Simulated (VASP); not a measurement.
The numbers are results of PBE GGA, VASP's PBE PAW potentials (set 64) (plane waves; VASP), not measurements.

The input files of a VASP run:

**KPOINTS**
```
Regular mesh
0
Gamma
4 4 4
0 0 0
```

File POSCAR:
```
Ga4As3P
1
    5.6759774176    -0.0000000000    -0.0000000000
    0.0000000000     5.6759774176    -0.0000000000
    0.0000000000    -0.0000000000     5.6759774176
Ga P As
4 1 3
Direct
  0.0048570888   0.0048570888   0.0048570888
  0.4951429112   0.4951429112   0.0048570888
  0.4951429112   0.0048570888   0.4951429112
  0.0048570888   0.4951429112   0.4951429112
  0.2500000000   0.2500000000   0.2500000000
  0.7500000000   0.7500000000   0.2500000000
  0.7500000000   0.2500000000   0.7500000000
  0.2500000000   0.7500000000   0.7500000000
```

**INCAR**
```
ALGO=Normal
EDIFF=1E-6
EDIFFG=-0.02
ENCUT=400
GGA=PE
IBRION=2
ISIF=3
ISMEAR=0
LASPH=.TRUE.
LCHARG=.FALSE.
LMAXMIX=4
LREAL=.FALSE.
LWAVE=.FALSE.
NELM=100
NSW=60
PREC=Accurate
SIGMA=0.05
SYSTEM=Ga4As3P
```

POTCAR, in this order: Ga_d P As (PBE.64 set). Program: vasp_std.

What VASP printed:

### OUTCAR
```
 ion  position               nearest neighbor table
   1  0.005  0.005  0.005-   5 2.41   6 2.47   7 2.47   8 2.47
   2  0.495  0.495  0.005-   5 2.41   6 2.47   7 2.47   8 2.47
   3  0.495  0.005  0.495-   5 2.41   6 2.47   7 2.47   8 2.47
   4  0.005  0.495  0.495-   5 2.41   6 2.47   7 2.47   8 2.47
   5  0.250  0.250  0.250-   1 2.41   2 2.41   3 2.41   4 2.41
   6  0.750  0.750  0.250-   1 2.47   2 2.47   3 2.47   4 2.47
   7  0.750  0.250  0.750-   1 2.47   2 2.47   3 2.47   4 2.47
   8  0.250  0.750  0.750-   1 2.47   2 2.47   3 2.47   4 2.47
  LATTYP: Found a simple cubic cell.
 ALAT       =     5.6759774176
 Subroutine PRICEL returns:
 Original cell was already a primitive cell.
 Subroutine GETGRP returns: Found 24 space group operations
The static configuration has the point symmetry C_3v.
 The point group associated with its full space group is T_d .
The dynamic configuration has the point symmetry C_3v.
 Subroutine INISYM returns: Found 24 space group operations
 Subroutine IBZKPT returns following result:
 Found     10 irreducible k-points:

 Following reciprocal coordinates:
            Coordinates               Weight
  0.000000  0.000000  0.000000      1.000000
  0.250000  0.000000  0.000000      6.000000
...
```

### OSZICAR
```
       N       E                     dE             d eps       ncg     rms          rms(c)
DAV:   1     0.569844497288E+03    0.56984E+03   -0.28937E+04   908   0.202E+03
DAV:   2     0.523195750148E+02   -0.51752E+03   -0.50549E+03   956   0.518E+02
DAV:   3    -0.292348012414E+02   -0.81554E+02   -0.79055E+02   967   0.158E+02
DAV:   4    -0.344670754283E+02   -0.52323E+01   -0.51992E+01  1084   0.397E+01
DAV:   5    -0.345866656102E+02   -0.11959E+00   -0.11943E+00  1010   0.602E+00    0.646E+00
DAV:   6    -0.339334295014E+02    0.65324E+00   -0.14215E+00  1229   0.121E+01    0.369E+00
DAV:   7    -0.338691476786E+02    0.64282E-01   -0.63261E-01   997   0.316E+00    0.139E+00
DAV:   8    -0.338735427080E+02   -0.43950E-02   -0.11993E-01  1118   0.349E+00    0.219E-01
DAV:   9    -0.338729312968E+02    0.61141E-03   -0.18395E-02  1114   0.174E+00    0.944E-02
DAV:  10    -0.338734857198E+02   -0.55442E-03   -0.31109E-03   991   0.408E-01    0.513E-02
DAV:  11    -0.338737022674E+02   -0.21655E-03   -0.54246E-04  1082   0.154E-01    0.373E-02
DAV:  12    -0.338737413169E+02   -0.39049E-04   -0.86524E-05  1125   0.428E-02    0.127E-02
DAV:  13    -0.338737498816E+02   -0.85647E-05   -0.22831E-05   954   0.376E-02    0.333E-03
DAV:  14    -0.338737507888E+02   -0.90721E-06   -0.27983E-06   826   0.170E-02
   1 F= -.33873751E+02 E0= -.33873751E+02  d E =-.338738E+02
       N       E                     dE             d eps       ncg     rms          rms(c)
DAV:   1    -0.338791740142E+02   -0.54241E-02   -0.89060E-02  1085   0.344E+00    0.434E-01
DAV:   2    -0.338752512606E+02    0.39228E-02   -0.13809E-02  1068   0.144E+00    0.201E-01
DAV:   3    -0.338741537206E+02    0.10975E-02   -0.21207E-03  1148   0.476E-01    0.392E-02
DAV:   4    -0.338740701805E+02    0.83540E-04   -0.52744E-04  1014   0.207E-01    0.245E-02
DAV:   5    -0.338740692540E+02    0.92650E-06   -0.45209E-05  1461   0.470E-02    0.251E-02
DAV:   6    -0.338740689335E+02    0.32046E-06   -0.10371E-06   513   0.108E-02
   2 F= -.33874069E+02 E0= -.33874069E+02  d E =-.318145E-03
```

**OUTCAR**
```
------------------------ aborting loop because EDIFF is reached ----------------------------------------
  FORCE on cell =-STRESS in cart. coord.  units (eV):
  Direction    XX          YY          ZZ          XY          YZ          ZX
  --------------------------------------------------------------------------------------
  Total       -0.1378599     -0.1378599     -0.1378599     -0.0000000     -0.0000000     -0.0000000
  in kB       -1.2042019     -1.2042019     -1.2042019     -0.0000000     -0.0000000     -0.0000000
  external PRESSURE =      -1.2042019 kB  Pullay stress =       0.0000000 kB
  volume of cell :      183.42
      direct lattice vectors                 reciprocal lattice vectors
     5.681763010  0.000000000  0.000000000     0.176001709  0.000000000  0.000000000
     0.000000000  5.681763010 -0.000000000    -0.000000000  0.176001709 -0.000000000
    -0.000000000  0.000000000  5.681763010    -0.000000000  0.000000000  0.176001709
 POSITION                                       TOTAL-FORCE (eV/Angst)
 -----------------------------------------------------------------------------------
      0.02710      0.02710      0.02710        -0.004246     -0.004246     -0.004246
      2.81378      2.81378      0.02710         0.004246      0.004246     -0.004246
      2.81378      0.02710      2.81378         0.004246     -0.004246      0.004246
      0.02710      2.81378      2.81378        -0.004246      0.004246      0.004246
      1.42044      1.42044      1.42044         0.000000     -0.000000     -0.000000
      4.26132      4.26132      1.42044        -0.000000     -0.000000      0.000000
      4.26132      1.42044      4.26132        -0.000000      0.000000      0.000000
      1.42044      4.26132      4.26132         0.000000      0.000000     -0.000000
 -----------------------------------------------------------------------------------
    total drift:                               -0.000000     -0.000000      0.000000
  FREE ENERGIE OF THE ION-ELECTRON SYSTEM (eV)
  ---------------------------------------------------
  free  energy   TOTEN  =       -33.8740689335 eV

  energy  without entropy=      -33.8740689335  energy(sigma->0) =      -33.87406893

 reached required accuracy - stopping structural energy minimisation
```
(Selected blocks of OUTCAR.)

**CONTCAR**
```
Ga4As3P
   1.00000000000000
     5.6817630101326122    0.0000000000000000    0.0000000000000000
     0.0000000000000000    5.6817630101326122   -0.0000000000000000
    -0.0000000000000000    0.0000000000000000    5.6817630101326122
  Ga              P               As
     4     1     3
Direct
     0.0047694182335575    0.0047694182335575    0.0047694182335575
     0.4952305817664425    0.4952305817664425    0.0047694182335575
     0.4952305817664425    0.0047694182335575    0.4952305817664425
     0.0047694182335575    0.4952305817664425    0.4952305817664425
     0.2500000000000000    0.2500000000000000    0.2500000000000000
     0.7500000000000000    0.7500000000000000    0.2500000000000000
     0.7500000000000000    0.2500000000000000    0.7500000000000000
     0.2500000000000000    0.7500000000000000    0.7500000000000000
```
